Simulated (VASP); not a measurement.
# Sb5P3 (P1) in VASP: further runs

Runs on Sb5P3. Level: revPBE. Tasks: single point, molecular dynamics.

Everything below comes from runs of VASP 6.6.1. Logs are shortened: lines on timing, memory, paths and dates and some standing lists are left out, and cuts for length are marked.

## (1) The structure

The typed cell holds 8 atoms: a = 3.433 Å, b = 5.780 Å, c = 9.098 Å, α = 108.52°, β = 79.13°, γ = 90.00°.

The cell was built by a generator and needn't be a form met in nature.

## (2) Single point, revPBE

INCAR

```
PREC     = Accurate       # precision mode
ENCUT    = 520            # plane-wave cutoff, eV
EDIFF    = 1E-6           # SCF threshold, eV
ISMEAR   = -1             # smearing method
SIGMA    = 0.05           # smearing width, eV
LREAL    = False          # projectors in reciprocal space
LASPH    = True           # aspherical terms in the spheres
NELM     = 80             # most SCF steps
ALGO     = Normal         # electronic algorithm
ISIF     = 2              # what is computed and relaxed
LWAVE    = False          # write WAVECAR
LCHARG   = False          # write CHGCAR
GGA      = RE             # functional
NBANDS   = 30             # bands
```

KPOINTS

```
regular mesh
0
Gamma
  4 3 2
```

POSCAR

```
Sb5P3
1.0
    0.0000000000      3.4326180000      0.0000000000
    0.0000000000      0.0000000000      5.7802740000
    8.4544530000      1.7163090000     -2.8901370000
Sb P
5 3
Direct
    0.1040414400      0.9729547039      0.7911229739
    0.8990645431      0.1829689275      0.2079228544
    0.5003178234      0.5192673200      0.0022280566
    0.7718512573      0.9447357717      0.4515500885
    0.2283651122      0.4916981886      0.5475405683
    0.6771779120      0.7761617667      0.6401941084
    0.3181418362      0.1306133106      0.3565608562
   -0.0096308042      0.3004723439      0.0018125359
```

Potentials or basis: VASP PAW PBE potentials, release 64 (Sb, P).

Started as:

```sh
$ cat potpaw_PBE.64/Sb/POTCAR potpaw_PBE.64/P/POTCAR > POTCAR
$ mpirun -np 1 vasp_std > vasp.out
```

OUTCAR:

```text
PREC = Accurate
   ENCUT = 520
   EDIFF = 1E-6
   ISMEAR = -1
   LREAL = False
   LASPH = True
   NELM = 80
   ISIF = 2
   GGA = RE

 ion  position               nearest neighbor table
   1  0.104  0.973  0.791-   8 2.20   6 2.24   6 2.26   5 2.93   4 3.44   4 3.45   2 3.52   3 3.55
                             3 3.56
   2  0.899  0.183  0.208-   8 2.16   7 2.23   7 2.27   4 2.93   5 3.44   5 3.44   3 3.52   1 3.52
                             3 3.53
   3  0.500  0.519  0.002-   8 2.10   8 2.16   2 3.52   2 3.53   1 3.55   1 3.56
   4  0.772  0.945  0.452-   6 2.20   7 2.32   7 2.33   2 2.93   1 3.44   5 3.45   1 3.45   5 3.46
                             5 3.46   5 3.47
   5  0.228  0.492  0.548-   7 2.23   6 2.32   6 2.35   1 2.93   2 3.44   2 3.44   4 3.45   4 3.46
                             4 3.46   4 3.47
   6  0.677  0.776  0.640-   4 2.20   1 2.24   1 2.26   5 2.32   5 2.35
   7  0.318  0.131  0.357-   5 2.23   2 2.23   2 2.27   4 2.32   4 2.33
   8  0.990  0.300  0.002-   3 2.10   3 2.16   2 2.16   1 2.20

  LATTYP: Found a body centered orthorhombic cell.
 ALAT       =     3.4326180000
 B/A-ratio  =     1.6839257966
 C/A-ratio  =     4.9259503970

  Lattice vectors:

 A1 = (  -8.4544530000,   1.7163090000,   2.8901370000)
 A2 = (  -8.4544530000,  -1.7163090000,  -2.8901370000)
 A3 = (   8.4544530000,  -1.7163090000,   2.8901370000)

Analysis of symmetry for initial positions (statically):
=====================================================================
 Subroutine PRICEL returns:
 Original cell was already a primitive cell.

 Routine SETGRP: Setting up the symmetry group for a
 body centered orthorhombic supercell.

 Subroutine GETGRP returns: Found  1 space group operations
 (whereof  1 operations were pure point group operations)
 out of a pool of  8 trial point group operations.

The static configuration has the point symmetry C_1 .

Analysis of symmetry for dynamics (positions and initial velocities):
=====================================================================
 Subroutine PRICEL returns:
 Original cell was already a primitive cell.

 Routine SETGRP: Setting up the symmetry group for a
 body centered orthorhombic supercell.

 Subroutine GETGRP returns: Found  1 space group operations
 (whereof  1 operations were pure point group operations)
 out of a pool of  8 trial point group operations.

The dynamic configuration has the point symmetry C_1 .

 Subroutine INISYM returns: Found  1 space group operations
 (whereof  1 operations are pure point group operations),
 and found     1 'primitive' translations

----------------------------------------------------------------------------------------

                                     Primitive cell

  volume of cell :     167.7488

  direct lattice vectors                    reciprocal lattice vectors
     0.000000000  3.432618000  0.000000000    -0.059140432  0.291322833  0.000000000
     0.000000000  0.000000000  5.780274000     0.059140432  0.000000000  0.173002179
     8.454453000  1.716309000 -2.890137000     0.118280863  0.000000000  0.000000000

  length of vectors
     3.432618000  5.780274000  9.098152779     0.297265174  0.182831465  0.118280863

  position of ions in fractional coordinates (direct lattice)
     0.104041440  0.972954704  0.791122974
     0.899064543  0.182968927  0.207922854
     0.500317823  0.519267320  0.002228057
     0.771851257  0.944735772  0.451550088
     0.228365112  0.491698189  0.547540568
     0.677177912  0.776161767  0.640194108
     0.318141836  0.130613311  0.356560856
     0.990369196  0.300472344  0.001812536

  ion indices of the primitive-cell ions
   primitive index   ion index
                 1           1
                 2           2
                 3           3
                 4           4
                 5           5
                 6           6
                 7           7
                 8           8

----------------------------------------------------------------------------------------

 KPOINTS: regular mesh

Automatic generation of k-mesh.
 Grid dimensions read from file:
 generate k-points for:    4    3    2

 Generating k-lattice:

  Cartesian coordinates                     Fractional coordinates (reciprocal lattice)
    -0.014785108  0.072830708  0.000000000     0.250000000  0.000000000  0.000000000
     0.019713477  0.000000000  0.057667393     0.000000000  0.333333333  0.000000000
     0.059140432  0.000000000  0.000000000     0.000000000  0.000000000  0.500000000

  Length of vectors
     0.074316293  0.060943822  0.059140432

  Shift w.r.t. Gamma in fractional coordinates (k-lattice)
     0.000000000  0.000000000  0.000000000

 -----------------------------------------------------------------------------
|                                                                             |
|           W    W    AA    RRRRR   N    N  II  N    N   GGGG   !!!           |
|           W    W   A  A   R    R  NN   N  II  NN   N  G    G  !!!           |
|           W    W  A    A  R    R  N N  N  II  N N  N  G       !!!           |
|           W WW W  AAAAAA  RRRRR   N  N N  II  N  N N  G  GGG   !            |
|           WW  WW  A    A  R   R   N   NN  II  N   NN  G    G                |
|           W    W  A    A  R    R  N    N  II  N    N   GGGG   !!!           |
|                                                                             |
|     Your reciprocal lattice and k-lattice belong to different lattice       |
|     classes:                                                                |
|                                                                             |
|        The reciprocal lattice is face-centered orthorhombic,                |
|        whereas your k-lattice is triclinic.                                 |
|                                                                             |
|     Results are often still useful ...                                      |
|                                                                             |
 -----------------------------------------------------------------------------

 WARNING: IBZKPT: internal override: KBLOWUP is changed to .FALSE.
      ... skipping the blow-up phase ...

 Subroutine IBZKPT returns following result:
 ===========================================

 Found     14 irreducible k-points:

 Following reciprocal coordinates:
            Coordinates               Weight
  0.000000  0.000000  0.000000      1.000000
  0.250000  0.000000  0.000000      2.000000
  0.500000  0.000000  0.000000      1.000000
  0.000000  0.333333 -0.000000      2.000000
  0.250000  0.333333  0.000000      2.000000
  0.500000  0.333333  0.000000      2.000000
 -0.250000  0.333333 -0.000000      2.000000
  0.000000  0.000000  0.500000      1.000000
  0.250000  0.000000  0.500000      2.000000
  0.500000  0.000000  0.500000      1.000000
  0.000000  0.333333  0.500000      2.000000
  0.250000  0.333333  0.500000      2.000000
  0.500000  0.333333  0.500000      2.000000
 -0.250000  0.333333  0.500000      2.000000
   k-points           NKPTS =     14   k-points in BZ     NKDIM =     14   number of bands    NBANDS=     30
   number of dos      NEDOS =    301   number of ions     NIONS =      8
   total plane-waves  NPLWV =  94080
   dimension x,y,z NGX =    28 NGY =   48 NGZ =   70
   dimension x,y,z NGXF=    56 NGYF=   96 NGZF=  140
   ions per type =               5   3
   NGX,Y,Z   is equivalent  to a cutoff of  13.56, 13.81, 12.79 a.u.
   NGXF,Y,Z  is equivalent  to a cutoff of  27.12, 27.61, 25.58 a.u.
 SYSTEM =  unknown system
   PREC   = accura    normal or accurate (medium, high low for compatibility)
   ISTART =      0    job   : 0-new  1-cont  2-samecut
   ICHARG =      2    charge: 1-file 2-atom 10-const
   ISPIN  =      1    spin polarized calculation?
   LNONCOLLINEAR =      F non collinear calculations
   LSORBIT =      F    spin-orbit coupling
   LASPH  =      T    aspherical Exc in radial PAW
   ENCUT  =  520.0 eV  38.22 Ry    6.18 a.u.   6.38 10.75 16.92*2*pi/ulx,y,z
   NELM   =     80;   NELMIN=  2; NELMDL= -5     # of ELM steps
   EDIFF  = 0.1E-05   stopping-criterion for ELM
   LREAL  =      F    real-space projection
   EDIFFG = 0.1E-04   stopping-criterion for IOM
   NSW    =      0    number of steps for IOM
   IBRION =     -1    ionic relax: 0-MD 1-quasi-New 2-CG
   NFREE  =      0    steps in history (QN), initial steepest desc. (CG)
   ISIF   =      2    stress and relaxation
   ISYM   =      2    0-nonsym 1-usesym 2-fastsym
   POTIM  = 0.5000    time-step for ionic-motion
   TEBEG  =    0.0;   TEEND  =   0.0 temperature during run
   PSTRESS=    0.0 pullay stress
   NELECT =      40.0000    total number of electrons
   NUPDOWN=      -1.0000    fix difference up-down
   EMIN   =  10.00;   EMAX   =-10.00  energy-range for DOS
   EFERMI =   0.00;   METHOD = LEGACY
   ISMEAR =    -1;   SIGMA  =   0.05  broadening in eV -4-tet -1-fermi 0-gaus
   EFERMI_NEDOS =   21; number of points for ismear=-14 and -15
   IALGO  =     38    algorithm
   IMIX   =      4    mixing-type and parameters
     AMIX     =   0.40;   BMIX     =  1.00
     AMIX_MAG =   1.60;   BMIX_MAG =  1.00
  volume/ion in A,a.u.               =      20.97       141.50
  Fermi-wavevector in a.u.,A,eV,Ry     =   1.015177  1.918406 14.021946  1.030584
  Thomas-Fermi vector in A             =   2.148447
   LORBIT       =      0    0 simple, 1 ext, 2 COOP (PROOUT), +10 PAW based schemes
   GGA     = RE    functional components
   LHFCALC =     F    Hartree Fock is set to
   AEXX    =    0.0000 exact exchange contribution
   IVDW    =     0    specifies the selected vdW correction
   LEPSILON=     F    determine dielectric tensor
   LRPA    =     F    only Hartree local field effects (RPA)
 non-spin polarized calculation
  energy-cutoff  :      520.00
  volume of cell :      167.75
 maximum number of plane-waves:      4548
 NGX is ok and might be reduce to    28
   NGX = 13   NGY = 21   NGZ = 33

 number of electron      39.9999999 magnetization

 Free energy of the ion-electron system (eV)
  ---------------------------------------------------
  ext. energy  EPLUGINS =         0.00000000
  ---------------------------------------------------
  free energy    TOTEN  =       -15.48743433 eV

  energy without entropy =      -15.43721791  energy(sigma->0) =      -15.46232612

 E-fermi :   9.8079     XC(G=0): -10.2903

 val. band max:        9.7900137849   @ k =   0.0000   0.0000   0.0000
 cond. band min:       9.8135957838   @ k =   0.5000   0.0000   0.5000
 fundamental gap:      0.0235819988
 Fermi energy:         9.8078993261

 k-point     1 :       0.0000    0.0000    0.0000
  band No.  band energies     occupation
      1      -7.5475      2.00000
      2      -6.3884      2.00000
      3      -6.1618      2.00000
      4      -1.8579      2.00000
      5      -1.8060      2.00000
      6      -0.4228      2.00000
[... 22 lines left out ...]
     29      14.7377      0.00000
     30      15.0394      0.00000

 k-point     2 :       0.2500    0.0000    0.0000
  band No.  band energies     occupation
      1      -6.7617      2.00000
      2      -5.8116      2.00000
      3      -5.2556      2.00000
      4      -1.3371      2.00000
      5      -1.2673      2.00000
      6      -0.7772      2.00000
[... 388 lines left out ...]
 k-point    14 :      -0.2500    0.3333    0.5000
  band No.  band energies     occupation
      1      -6.5097      2.00000
      2      -5.9460      2.00000
      3      -5.4071      2.00000
      4      -1.5732      2.00000
      5      -1.4601      2.00000
      6      -0.4099      2.00000
[... 22 lines left out ...]
     29      14.0354      0.00000
     30      14.3596      0.00000

------------------------ aborting loop because EDIFF is reached ----------------------------------------

  FORCE on cell =-STRESS in cart. coord.  units (eV):
  Direction    XX          YY          ZZ          XY          YZ          ZX
  --------------------------------------------------------------------------------------
  -------------------------------------------------------------------------------------
  Total       59.4219417     72.8462237     59.2970453     -0.3824315     -1.8379176     -1.8927323
  in kB      567.5419996    695.7580023    566.3491074     -3.6526230    -17.5540444    -18.0775830
  external PRESSURE =     609.8830364 kB  Pullay stress =       0.0000000 kB

 VOLUME and BASIS-vectors are now :
 -----------------------------------------------------------------------------
  energy-cutoff  :      520.00
  volume of cell :      167.75
      direct lattice vectors                 reciprocal lattice vectors
     0.000000000  3.432618000  0.000000000    -0.059140432  0.291322833  0.000000000
     0.000000000  0.000000000  5.780274000     0.059140432  0.000000000  0.173002179
     8.454453000  1.716309000 -2.890137000     0.118280863  0.000000000  0.000000000

 POSITION                                       TOTAL-FORCE (eV/Angst)
 -----------------------------------------------------------------------------------
      6.68851      1.71495      3.33749         2.030665     -0.086356      0.127558
      1.75787      3.44301      0.45668        -1.208107     -0.177185     -0.252522
      0.01884      1.72122      2.99507        -0.003938     -1.359342     10.553878
      3.81761      3.42447      4.15579        -1.419990     -0.038806     -1.834952
      4.62916      1.72364      1.25968         1.224980     -0.167432     -2.102892
      5.41249      3.42326      2.63618         0.765292      0.333976     -2.152921
      3.01453      1.70403     -0.27553        -0.632677      0.382382     -2.004366
      0.01532      3.40267      1.73157        -0.756225      1.112764     -2.333783
 -----------------------------------------------------------------------------------
    total drift:                                0.000056     -0.000037     -0.000006

  FREE ENERGIE OF THE ION-ELECTRON SYSTEM (eV)
  ---------------------------------------------------
  free  energy   TOTEN  =       -15.4874343300 eV

  energy  without entropy=      -15.4372179082  energy(sigma->0) =      -15.46232612
```

Wall time 49 s (1 thread of Intel Xeon 6975P-C (Granite Rapids), shared host); peak memory 0.31 GiB.

What came out:

| Property | Result |
| --- | --- |
| Free energy | -15.4874 eV |
| Pressure | 61.0 GPa |
| Largest force | 10.641 eV/Å |
| Band gap on the k mesh | none (metal or under the smearing width) |

Forces on the atoms (eV/Å):
```
Sb   2.031 -0.086  0.128
Sb  -1.208 -0.177 -0.253
Sb  -0.004 -1.359 10.554
Sb  -1.420 -0.039 -1.835
Sb   1.225 -0.167 -2.103
P    0.765  0.334 -2.153
P   -0.633  0.382 -2.004
P   -0.756  1.113 -2.334
```

Caveat: the k mesh is coarse (spacing up to 0.47 Å⁻¹), so the values aren't converged; the pressure on the cell as given is tens of GPa; the PAW data sets were made with another functional, which shifts forces and pressure a little.

(Part 1 of 3 ends here.)
